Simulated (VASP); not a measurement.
Computed with PBE GGA, VASP's PBE PAW potentials (set 64) (plane waves; VASP).

The input files of a VASP run:

**KPOINTS**
```
Automatic mesh
0
Gamma
4 4 4
0 0 0
```

**INCAR**
```
LCHARG = .True.
LREAL = Auto   # projection in real space or not
ISIF = 2   # forces and stress, cell fixed
SYSTEM = CdIn2S4
ENCUT = 400
LWAVE = .False.
LMAXMIX = 4   # l cut-off of mixed one-centre charges
LASPH = .True.
GGA = PE   # PBE
LEFG = .True.
ALGO = Normal   # blocked Davidson
NELM = 100   # most electronic steps
NEDOS = 601   # DOS grid
ISMEAR = -5
EDIFF = 1E-7
LORBIT = 11   # lm-projected
PREC = Accurate
```

**POSCAR**
```
CdIn2S4
1
    0.0000000000     5.5084464855     5.5084464855
    5.5084464855     0.0000000000     5.5084464855
    5.5084464855     5.5084464855    -0.0000000000
Cd In S
2 4 8
Direct
  0.0000000000   0.0000000000   0.0000000000
  0.2500000000   0.2500000000   0.2500000000
  0.6250000000   0.1250000000   0.6250000000
  0.1250000000   0.6250000000   0.6250000000
  0.6250000000   0.6250000000   0.1250000000
  0.6250000000   0.6250000000   0.6250000000
  0.3848111478   0.8455665564   0.3848111478
  0.4044334436   0.8651888522   0.8651888522
  0.3848111478   0.3848111478   0.8455665564
  0.8651888522   0.4044334436   0.8651888522
  0.3848111478   0.3848111478   0.3848111478
  0.8651888522   0.8651888522   0.8651888522
  0.8455665564   0.3848111478   0.3848111478
  0.8651888522   0.8651888522   0.4044334436
```

POTCAR, in this order: Cd In_d S (PBE.64 set). Program: vasp_std.

Output

### OSZICAR
```
       N       E                     dE             d eps       ncg     rms          rms(c)
DAV:   1     0.124081496899E+04    0.12408E+04   -0.47572E+04  1184   0.153E+03
DAV:   2     0.161713729144E+03   -0.10791E+04   -0.10437E+04  1192   0.439E+02
DAV:   3    -0.412447450342E+02   -0.20296E+03   -0.19653E+03  1406   0.193E+02
DAV:   4    -0.560697757875E+02   -0.14825E+02   -0.14597E+02  1416   0.520E+01
DAV:   5    -0.567878081784E+02   -0.71803E+00   -0.71685E+00  1696   0.117E+01    0.182E+01
DAV:   6    -0.531653581232E+02    0.36225E+01   -0.71396E+00  1662   0.288E+01    0.126E+01
DAV:   7    -0.531241480617E+02    0.41210E-01   -0.45993E+00  1640   0.823E+00    0.594E+00
DAV:   8    -0.531215554069E+02    0.25927E-02   -0.80325E-01  1566   0.636E+00    0.186E+00
DAV:   9    -0.531025065734E+02    0.19049E-01   -0.10291E-01  1616   0.295E+00    0.470E-01
DAV:  10    -0.531042932015E+02   -0.17866E-02   -0.11707E-02  1356   0.466E-01    0.233E-01
DAV:  11    -0.531044590530E+02   -0.16585E-03   -0.14750E-03  1696   0.248E-01    0.134E-01
DAV:  12    -0.531047284134E+02   -0.26936E-03   -0.42634E-04  1296   0.762E-02    0.485E-02
DAV:  13    -0.531047652926E+02   -0.36879E-04   -0.68453E-05  1696   0.522E-02    0.492E-02
DAV:  14    -0.531047604038E+02    0.48888E-05   -0.33969E-05  1616   0.406E-02    0.213E-02
DAV:  15    -0.531047608919E+02   -0.48813E-06   -0.55829E-06  1352   0.971E-03    0.926E-03
DAV:  16    -0.531047607995E+02    0.92439E-07   -0.10879E-06  1248   0.566E-03    0.223E-03
DAV:  17    -0.531047608132E+02   -0.13741E-07   -0.22981E-07  1064   0.284E-03
   1 F= -.53104761E+02 E0= -.53104761E+02  d E =0.000000E+00
```

**OUTCAR**
```
------------------------ aborting loop because EDIFF is reached ----------------------------------------
  FORCE on cell =-STRESS in cart. coord.  units (eV):
  Direction    XX          YY          ZZ          XY          YZ          ZX
  --------------------------------------------------------------------------------------
  Total       -0.0877543     -0.0877543     -0.0877543     -0.0000000      0.0000000     -0.0000000
  in kB       -0.4205924     -0.4205924     -0.4205924     -0.0000000      0.0000000     -0.0000000
  external PRESSURE =      -0.4205924 kB  Pullay stress =       0.0000000 kB
  volume of cell :      334.29
      direct lattice vectors                 reciprocal lattice vectors
     0.000000000  5.508446486  5.508446486    -0.090769694  0.090769694  0.090769694
     5.508446486  0.000000000  5.508446486     0.090769694 -0.090769694  0.090769694
     5.508446486  5.508446486  0.000000000     0.090769694  0.090769694 -0.090769694
 POSITION                                       TOTAL-FORCE (eV/Angst)
 -----------------------------------------------------------------------------------
      0.00000      0.00000      0.00000        -0.000000     -0.000000      0.000000
      2.75422      2.75422      2.75422        -0.000000     -0.000000     -0.000000
      4.13133      6.88556      4.13133        -0.000000     -0.000000     -0.000000
      6.88556      4.13133      4.13133        -0.000000     -0.000000     -0.000000
      4.13133      4.13133      6.88556        -0.000000     -0.000000     -0.000000
      6.88556      6.88556      6.88556        -0.000000     -0.000000      0.000000
      6.77747      4.23942      6.77747         0.007945     -0.007945      0.007945
      9.53169      6.99365      6.99365         0.007945     -0.007945     -0.007945
      6.77747      6.77747      4.23942         0.007945      0.007945     -0.007945
      6.99365      9.53169      6.99365        -0.007945      0.007945     -0.007945
      4.23942      4.23942      4.23942        -0.007945     -0.007945     -0.007945
      9.53169      9.53169      9.53169         0.007945      0.007945      0.007945
      4.23942      6.77747      6.77747        -0.007945      0.007945      0.007945
      6.99365      6.99365      9.53169        -0.007945     -0.007945      0.007945
 -----------------------------------------------------------------------------------
    total drift:                                0.000000      0.000000      0.000000
  FREE ENERGIE OF THE ION-ELECTRON SYSTEM (eV)
  ---------------------------------------------------
  free  energy   TOTEN  =       -53.1047608132 eV

  energy  without entropy=      -53.1047608132  energy(sigma->0) =      -53.10476081

 total charge

# of ion       s       p       d       tot
------------------------------------------
    1        0.411   0.285   9.558  10.254
    2        0.411   0.285   9.558  10.254
    3        0.720   0.595   9.949  11.264
    4        0.720   0.595   9.949  11.264
    5        0.720   0.595   9.949  11.264
    6        0.720   0.595   9.949  11.264
    7        1.338   2.378   0.000   3.717
    8        1.338   2.378   0.000   3.717
    9        1.338   2.378   0.000   3.717
   10        1.338   2.378   0.000   3.717
   11        1.338   2.378   0.000   3.717
   12        1.338   2.378   0.000   3.717
   13        1.338   2.378   0.000   3.717
   14        1.338   2.378   0.000   3.717
--------------------------------------------------
tot         14.412  21.977  58.911  95.299
```
(Selected blocks of OUTCAR.)

The compound is CdIn2S4 in the spinel structure. It was relaxed first.
